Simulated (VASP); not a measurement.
VASP runs on Sn (diamond) share one base input (PBE GGA, plane waves, VASP's PBE PAW potentials (set 64)) and change the settings named in each case.

### INCAR
```
! general
SYSTEM  = Sn
PREC    = Accurate
ENCUT   = 400
LREAL   = .FALSE.
LASPH   = .TRUE.

! electronic loop
EDIFF   = 1E-6
NELM    = 100
ALGO    = Normal
LMAXMIX = 4

! smearing
ISMEAR  = 0
SIGMA   = 0.05

! functional
GGA     = PE

! ions
ISIF    = 2

! output
LWAVE   = .FALSE.
LCHARG  = .FALSE.
```

**POSCAR**
```
Sn
1
    0.0000000000     3.2445000000     3.2445000000
    3.2445000000     0.0000000000     3.2445000000
    3.2445000000     3.2445000000     0.0000000000
Sn
2
Direct
  0.0000000000   0.0000000000   0.0000000000
  0.2500000000   0.2500000000   0.2500000000
```

File KPOINTS:
```
K-points
0
G
6 6 6
0 0 0
```

POTCAR, in this order: Sn_d (PBE.64 set). Program: vasp_std.

```
change                      E(σ→0) (eV/atom)  pressure (GPa)    −TS (eV)
--------------------------  ----------------  --------------  ----------
base run                             -3.8038            3.28     -0.0005
ISMEAR = -1, SIGMA = 0.5          (withheld)      (withheld)  (withheld)
ISMEAR = 1, SIGMA = 0.02             -3.8037            3.28     -0.0001
ISMEAR = 2, SIGMA = 0.01             -3.8037            3.28      0.0000
ISMEAR = 1, SIGMA = 0.3              -3.8039            3.23      0.0031
SIGMA = 0.3                          -3.8034            3.33     -0.0142
SIGMA = 0.01                         -3.8037            3.28     -0.0001
ISMEAR = -5, SIGMA removed           -3.8031            3.19      0.0000
ISMEAR = -4, SIGMA removed           -3.8028            3.19      0.0000
```

Some entries are withheld; supply them.

- ISMEAR = -1, SIGMA = 0.5, E(σ→0) (eV/atom): -3.7668
- ISMEAR = -1, SIGMA = 0.5, pressure (GPa): 4.26
- ISMEAR = -1, SIGMA = 0.5, −TS (eV): -0.5860

Unless said otherwise, spin-orbit coupling is left out, though it shifts the bands of the heavy elements here.

Left out are runs that ran out of time, are held back, or changed the cell or the kind of run, fixed moments of cells without a moment, rows past the twelfth, gaps on odd meshes, pressures of charged cells and columns that move by less than the noise.

The compound is Sn in the diamond structure, grey tin, stable below 13 °C. The cell was not relaxed at this level.
